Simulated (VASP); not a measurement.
OSZICAR of a VASP run on Ga31MnAs32:

File OSZICAR:
```
...
DAV:   4    -0.267731405712E+03   -0.77004E+01   -0.75732E+01   808   0.143E+01
DAV:   5    -0.267875619118E+03   -0.14421E+00   -0.14321E+00   808   0.208E+00    0.301E+01
RMM:   6    -0.299333966539E+03   -0.31458E+02   -0.21579E+02   868   0.262E+01    0.704E+01
RMM:   7    -0.269378447137E+03    0.29956E+02   -0.58759E+01   729   0.128E+01    0.344E+01
RMM:   8    -0.261429840892E+03    0.79486E+01   -0.13534E+01   710   0.541E+00    0.253E+01
RMM:   9    -0.258682472602E+03    0.27474E+01   -0.82066E+00   698   0.550E+00    0.115E+01
RMM:  10    -0.258586430337E+03    0.96042E-01   -0.14223E+00   723   0.196E+00    0.864E+00
RMM:  11    -0.258530555931E+03    0.55874E-01   -0.35690E-01   709   0.875E-01    0.721E+00
RMM:  12    -0.258355680366E+03    0.17488E+00   -0.27984E-01   713   0.821E-01    0.315E+00
RMM:  13    -0.258377914064E+03   -0.22234E-01   -0.43682E-02   700   0.392E-01    0.306E+00
RMM:  14    -0.258351620368E+03    0.26294E-01   -0.35769E-02   706   0.299E-01    0.164E+00
RMM:  15    -0.258349551410E+03    0.20690E-02   -0.16813E-02   708   0.177E-01    0.760E-01
RMM:  16    -0.258352003256E+03   -0.24518E-02   -0.10027E-02   744   0.127E-01    0.258E-01
RMM:  17    -0.258353986862E+03   -0.19836E-02   -0.53714E-03   740   0.932E-02    0.108E-01
RMM:  18    -0.258355098960E+03   -0.11121E-02   -0.15166E-03   729   0.691E-02    0.982E-02
RMM:  19    -0.258355378993E+03   -0.28003E-03   -0.41954E-04   700   0.403E-02    0.728E-02
RMM:  20    -0.258355458844E+03   -0.79851E-04   -0.17150E-04   563   0.185E-02    0.557E-02
RMM:  21    -0.258355494781E+03   -0.35938E-04   -0.19115E-04   567   0.224E-02    0.459E-02
RMM:  22    -0.258355597879E+03   -0.10310E-03   -0.14994E-04   616   0.535E-02    0.381E-02
RMM:  23    -0.258354643509E+03    0.95437E-03   -0.13822E-03   794   0.141E-01    0.651E-02
RMM:  24    -0.258355251215E+03   -0.60771E-03   -0.28381E-04   619   0.266E-02    0.651E-02
RMM:  25    -0.258347504109E+03    0.77471E-02   -0.65785E-03   947   0.318E-01    0.116E-01
RMM:  26    -0.258354792529E+03   -0.72884E-02   -0.13219E-03   738   0.158E-01    0.440E-02
RMM:  27    -0.258355232872E+03   -0.44034E-03   -0.59068E-04   688   0.108E-01    0.453E-02
RMM:  28    -0.258355128029E+03    0.10484E-03   -0.14485E-04   574   0.294E-02    0.493E-02
RMM:  29    -0.258355420793E+03   -0.29276E-03   -0.72175E-05   518   0.187E-02    0.432E-02
RMM:  30    -0.258355610180E+03   -0.18939E-03   -0.35223E-05   474   0.229E-02    0.404E-02
RMM:  31    -0.258355637468E+03   -0.27288E-04   -0.85257E-06   408   0.124E-02    0.402E-02
RMM:  32    -0.258355647379E+03   -0.99114E-05   -0.77918E-06   414   0.889E-03
   1 F= -.25835565E+03 E0= -.25835565E+03  d E =-.258356E+03  mag=     0.0003
       N       E                     dE             d eps       ncg     rms          rms(c)
DAV:   1    -0.258483455883E+03   -0.12782E+00   -0.10362E+01   856   0.111E+01    0.184E+00
RMM:   2    -0.259003735123E+03   -0.52028E+00   -0.17036E+00   705   0.257E+00    0.861E+00
RMM:   3    -0.258597741458E+03    0.40599E+00   -0.54001E-01   680   0.138E+00    0.611E-01
RMM:   4    -0.258602059407E+03   -0.43179E-02   -0.40718E-02   683   0.329E-01    0.483E-01
RMM:   5    -0.258602958529E+03   -0.89912E-03   -0.97075E-03   688   0.189E-01    0.225E-01
RMM:   6    -0.258603779241E+03   -0.82071E-03   -0.20261E-03   702   0.858E-02    0.867E-02
RMM:   7    -0.258603928761E+03   -0.14952E-03   -0.51318E-04   687   0.392E-02    0.440E-02
RMM:   8    -0.258604000601E+03   -0.71840E-04   -0.15891E-04   573   0.233E-02    0.228E-02
RMM:   9    -0.258604076614E+03   -0.76013E-04   -0.64366E-05   504   0.167E-02    0.176E-02
RMM:  10    -0.258604062751E+03    0.13863E-04   -0.69182E-05   508   0.154E-02    0.172E-02
RMM:  11    -0.258604011922E+03    0.50830E-04   -0.85405E-05   538   0.200E-02    0.181E-02
RMM:  12    -0.258604084570E+03   -0.72648E-04   -0.41681E-05   470   0.116E-02    0.139E-02
RMM:  13    -0.258604098137E+03   -0.13567E-04   -0.36259E-05   443   0.904E-03    0.129E-02
RMM:  14    -0.258604152236E+03   -0.54100E-04   -0.15481E-05   437   0.989E-03    0.813E-03
RMM:  15    -0.258604161348E+03   -0.91115E-05   -0.10973E-05   391   0.563E-03
   2 F= -.25860416E+03 E0= -.25860416E+03  d E =-.248514E+00  mag=    -0.0000
       N       E                     dE             d eps       ncg     rms          rms(c)
DAV:   1    -0.258520075976E+03    0.84076E-01   -0.18202E+01   824   0.146E+01    0.268E+00
RMM:   2    -0.259785527874E+03   -0.12655E+01   -0.24533E+00   702   0.327E+00    0.216E+01
RMM:   3    -0.258582462099E+03    0.12031E+01   -0.11031E+00   686   0.225E+00    0.133E+00
RMM:   4    -0.258712056811E+03   -0.12959E+00   -0.78210E-02   676   0.639E-01    0.674E-01
RMM:   5    -0.258722848163E+03   -0.10791E-01   -0.29084E-02   686   0.400E-01    0.240E-01
RMM:   6    -0.258723798234E+03   -0.95007E-03   -0.36902E-03   718   0.136E-01    0.148E-01
RMM:   7    -0.258723930805E+03   -0.13257E-03   -0.76482E-04   708   0.606E-02    0.484E-02
RMM:   8    -0.258723937729E+03   -0.69241E-05   -0.20301E-04   611   0.276E-02    0.351E-02
RMM:   9    -0.258723947125E+03   -0.93960E-05   -0.65435E-05   517   0.132E-02
   3 F= -.25872395E+03 E0= -.25872395E+03  d E =-.368300E+00  mag=    -0.0000
       N       E                     dE             d eps       ncg     rms          rms(c)
DAV:   1    -0.258723420104E+03    0.51763E-03   -0.10960E-01   880   0.114E+00    0.224E-01
RMM:   2    -0.258732313085E+03   -0.88930E-02   -0.26891E-02   687   0.313E-01    0.111E+00
RMM:   3    -0.258724464293E+03    0.78488E-02   -0.80767E-03   673   0.170E-01    0.852E-02
RMM:   4    -0.258724551319E+03   -0.87026E-04   -0.58606E-04   594   0.377E-02    0.586E-02
RMM:   5    -0.258724553378E+03   -0.20587E-05   -0.92083E-05   515   0.172E-02
   4 F= -.25872455E+03 E0= -.25872455E+03  d E =-.368906E+00  mag=    -0.0000
       N       E                     dE             d eps       ncg     rms          rms(c)
DAV:   1    -0.258680743753E+03    0.43808E-01   -0.49604E+00   830   0.968E+00    0.109E+00
RMM:   2    -0.258817292832E+03   -0.13655E+00   -0.85594E-01   718   0.169E+00    0.328E+00
RMM:   3    -0.258767019223E+03    0.50274E-01   -0.22998E-01   705   0.790E-01    0.499E-01
RMM:   4    -0.258768464086E+03   -0.14449E-02   -0.10294E-02   717   0.204E-01    0.365E-01
RMM:   5    -0.258769430292E+03   -0.96621E-03   -0.52342E-03   694   0.153E-01    0.684E-02
RMM:   6    -0.258769519898E+03   -0.89606E-04   -0.59830E-04   697   0.534E-02    0.329E-02
RMM:   7    -0.258769543868E+03   -0.23970E-04   -0.17026E-04   602   0.261E-02    0.142E-02
RMM:   8    -0.258769546725E+03   -0.28572E-05   -0.36689E-05   479   0.991E-03
   5 F= -.25876955E+03 E0= -.25876955E+03  d E =-.449933E-01  mag=    -0.0000
       N       E                     dE             d eps       ncg     rms          rms(c)
DAV:   1    -0.258762147083E+03    0.73968E-02   -0.63195E-01   838   0.346E+00    0.396E-01
RMM:   2    -0.258781777114E+03   -0.19630E-01   -0.11447E-01   705   0.634E-01    0.131E+00
RMM:   3    -0.258772966644E+03    0.88105E-02   -0.31368E-02   697   0.291E-01    0.172E-01
RMM:   4    -0.258773175345E+03   -0.20870E-03   -0.11692E-03   693   0.705E-02    0.134E-01
RMM:   5    -0.258773295837E+03   -0.12049E-03   -0.71526E-04   687   0.563E-02    0.273E-02
RMM:   6    -0.258773301803E+03   -0.59653E-05   -0.74117E-05   531   0.189E-02
   6 F= -.25877330E+03 E0= -.25877330E+03  d E =-.487484E-01  mag=    -0.0000
       N       E                     dE             d eps       ncg     rms          rms(c)
DAV:   1    -0.258769195923E+03    0.40999E-02   -0.11941E+00   830   0.475E+00    0.453E-01
RMM:   2    -0.258786298028E+03   -0.17102E-01   -0.18038E-01   743   0.846E-01    0.183E-01
RMM:   3    -0.258791492905E+03   -0.51949E-02   -0.40742E-02   702   0.293E-01    0.427E-01
RMM:   4    -0.258790700635E+03    0.79227E-03   -0.31433E-03   722   0.117E-01    0.180E-01
RMM:   5    -0.258790682414E+03    0.18221E-04   -0.41788E-04   703   0.411E-02    0.117E-01
RMM:   6    -0.258790770742E+03   -0.88328E-04   -0.59437E-04   705   0.438E-02    0.533E-02
RMM:   7    -0.258790763236E+03    0.75055E-05   -0.50098E-05   535   0.150E-02
   7 F= -.25879076E+03 E0= -.25879076E+03  d E =-.174614E-01  mag=    -0.0000
       N       E                     dE             d eps       ncg     rms          rms(c)
DAV:   1    -0.258787486211E+03    0.32845E-02   -0.30859E-01   848   0.243E+00    0.230E-01
RMM:   2    -0.258791962199E+03   -0.44760E-02   -0.47062E-02   735   0.449E-01    0.101E-01
RMM:   3    -0.258793501181E+03   -0.15390E-02   -0.10975E-02   706   0.160E-01    0.277E-01
RMM:   4    -0.258793085121E+03    0.41606E-03   -0.86999E-04   682   0.641E-02    0.886E-02
RMM:   5    -0.258793087768E+03   -0.26474E-05   -0.11943E-04   590   0.216E-02    0.584E-02
RMM:   6    -0.258793111604E+03   -0.23836E-04   -0.13910E-04   655   0.220E-02    0.256E-02
RMM:   7    -0.258793111938E+03   -0.33409E-06   -0.13470E-05   421   0.745E-03
   8 F= -.25879311E+03 E0= -.25879311E+03  d E =-.198101E-01  mag=    -0.0000
       N       E                     dE             d eps       ncg     rms          rms(c)
DAV:   1    -0.258791307931E+03    0.18037E-02   -0.21838E-01   853   0.199E+00    0.182E-01
RMM:   2    -0.258794249156E+03   -0.29412E-02   -0.30392E-02   730   0.360E-01    0.123E-01
RMM:   3    -0.258795351086E+03   -0.11019E-02   -0.75606E-03   687   0.140E-01    0.283E-01
RMM:   4    -0.258794895619E+03    0.45547E-03   -0.80873E-04   693   0.624E-02    0.680E-02
RMM:   5    -0.258794902225E+03   -0.66061E-05   -0.10031E-04   563   0.190E-02    0.423E-02
RMM:   6    -0.258794916026E+03   -0.13801E-04   -0.76330E-05   591   0.169E-02    0.151E-02
RMM:   7    -0.258794917249E+03   -0.12223E-05   -0.94016E-06   414   0.614E-03
   9 F= -.25879492E+03 E0= -.25879492E+03  d E =-.180531E-02  mag=     0.0000
```

**Question.** Which electronic solver shows in the log?

**Answer.** It is blocked Davidson (ALGO = Normal, or the opening steps of other solvers) and then RMM-DIIS (ALGO = Fast or VeryFast). The INCAR had ALGO = Fast.

**Question.** How was spin treated?

**Answer.** Collinear spin (ISPIN = 2): the summary line carries one mag value, 0.00 μB in the cell.

**Question.** Can the final energy be trusted as converged?

**Answer.** The run converged. It stopped with EDIFF = 1E-5, NELM = 100, NSW = 60 and EDIFFG = -0.03 after 9 ionic steps (PBE GGA, plane waves, VASP's PBE PAW potentials (set 64)). The cell is charged, with a uniform compensating background. The supercell is sampled at Γ alone, which is coarse: total energies, pressure and levels can be off, energies of defects by several tenths of an eV. Only Mn was given a starting moment (3 μB), and it collapsed to zero. Mn on a Ga site in GaAs is normally high-spin, so this is probably a higher-lying state: the energy is converged for the non-magnetic solution, but should not be taken as the ground state's without a comparison run that keeps the moment.

The cell is a supercell with a defect, built from GaAs (zinc blende): Mn_Ga, charge -2.
